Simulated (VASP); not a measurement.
```yaml
crystal:
  lattice:
    - [0.00000, 3.47247, 3.47247]
    - [3.47247, 0.00000, 3.47247]
    - [3.47247, 3.47247, 0.00000]
  atoms:
    - { symbol: Y, position: [0.00000, 0.00000, 0.00000] }
    - { symbol: Mn, position: [0.25000, 0.25000, 0.25000] }
    - { symbol: Ni, position: [0.62422, 0.62422, 0.12734] }
    - { symbol: Ni, position: [0.62422, 0.12734, 0.62422] }
    - { symbol: Ni, position: [0.62422, 0.62422, 0.62422] }
    - { symbol: Ni, position: [0.12734, 0.62422, 0.62422] }
```

The numbers are results of PBEsol GGA, VASP's PBE PAW potentials (set 64) (plane waves; VASP), not measurements. Settings: 300 eV cut-off, 6×6×6 Γ-centred mesh, Gaussian smearing of 0.14 eV, potentials Y_sv Mn_pv Ni.

At this cut-off the stress carries a Pulay error, which pulls relaxed volumes low. The run has a spin-polarised start. It ends with the Mn and Ni moments parallel. Other spin orders were not tried in this run.

Give the force on each atom (eV/Å).

```
atom      Fx      Fy      Fz
----  ------  ------  ------
Y1     0.000   0.000   0.000
Mn2    0.000   0.000   0.000
Ni3    0.045   0.045  -0.045
Ni4    0.045  -0.045   0.045
Ni5   -0.045  -0.045  -0.045
Ni6   -0.045   0.045   0.045
```

Give the stress tensor in GPa (positive for a compressed cell).

```
-7.18   0.00   0.00
 0.00  -7.18   0.00
 0.00   0.00  -7.18
```
The pressure is its mean diagonal, -7.18 GPa.

The structure comes from a computed database's YMnNi4 entry; how it stands against other phases isn't given here. The cell was not relaxed at this level.
